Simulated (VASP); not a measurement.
VASP runs on AuAl2 (fluorite) share one base input (PBE GGA, plane waves, VASP's PBE PAW potentials (set 64)) and change the settings named in each case.

POSCAR:
```
AuAl2
1.0
  0.0000000000   3.0155470000   3.0768290000
  3.0552330000   0.0000000000   3.0768290000
  3.0552330000   3.0155470000   0.0000000000
Al Au
2 1
Direct
  0.2500000000   0.2500000000   0.2500000000
  0.7500000000   0.7500000000   0.7500000000
 -0.0099650000   0.0099650000   0.0099650000
```

**KPOINTS**
```
Automatic mesh
0
Gamma
8 8 8
0 0 0
```

### INCAR
```
! general
SYSTEM  = AuAl2
PREC    = Accurate
ENCUT   = 400   ! plane-wave cut-off (eV)
LREAL   = .False.   ! projection in real space or not
LASPH   = .True.

! electronic loop
EDIFF   = 1E-6   ! SCF stop (eV)
NELM    = 100   ! most electronic steps
ALGO    = Normal   ! blocked Davidson
LMAXMIX = 6

! smearing
ISMEAR  = 1   ! Methfessel-Paxton
SIGMA   = 0.1   ! width (eV)

! functional
GGA     = PE

! ions
ISIF    = 2

! output
LWAVE   = .False.
LCHARG  = .False.
```

POTCAR, in this order: Al Au (PBE.64 set). Program: vasp_std.

| change | E(σ→0) (eV/atom) | largest force (eV/Å) | −TS (eV) |
|---|---|---|---|
| base run | -4.0020 | 0.414 | -0.0009 |
| ISMEAR = 0, NELECT = 16.5, SIGMA = 0.05 | -5.1746 | 0.397 | -0.0024 |
| ISMEAR = 0, NELECT = 16.9, SIGMA = 0.05 | (withheld) | (withheld) | -0.0023 |
| ISMEAR = 0, NELECT = 16.98, SIGMA = 0.05 | -4.0503 | 0.413 | -0.0016 |
| ISMEAR = 0, NELECT = 17.02, SIGMA = 0.05 | -3.9539 | 0.415 | -0.0013 |
| ISMEAR = 0, NELECT = 17.1, SIGMA = 0.05 | -3.7598 | 0.424 | -0.0003 |
| ISMEAR = 0, NELECT = 17.5, SIGMA = 0.05 | (withheld) | (withheld) | -0.0005 |

Complete the blanks.

- ISMEAR = 0, NELECT = 16.9, SIGMA = 0.05, E(σ→0) (eV/atom): -4.2422
- ISMEAR = 0, NELECT = 16.9, SIGMA = 0.05, largest force (eV/Å): 0.410
- ISMEAR = 0, NELECT = 17.5, SIGMA = 0.05, E(σ→0) (eV/atom): -2.7459
- ISMEAR = 0, NELECT = 17.5, SIGMA = 0.05, largest force (eV/Å): 0.434

Charged cells carry a uniform compensating background. Their energies hang on the arbitrary zero of the average potential, so the change with electron count is no ionisation energy or electron affinity and says nothing about stability. The scatter in −TS comes largely from the 8 × 8 × 8 mesh, which is coarse for a smearing of 0.05 eV. Unless said otherwise, spin-orbit coupling is left out, though it shifts the bands of the heavy elements here.

Left out are runs that ran out of time, are held back, or changed the cell or the kind of run, fixed moments of cells without a moment, rows past the twelfth, gaps on odd meshes, pressures of charged cells and columns that move by less than the noise.

The compound is AuAl2 in the fluorite structure. The cell was not relaxed at this level, it is distorted from the ideal structure. The electron count is odd and the run is not spin-polarised, which forces a metal.
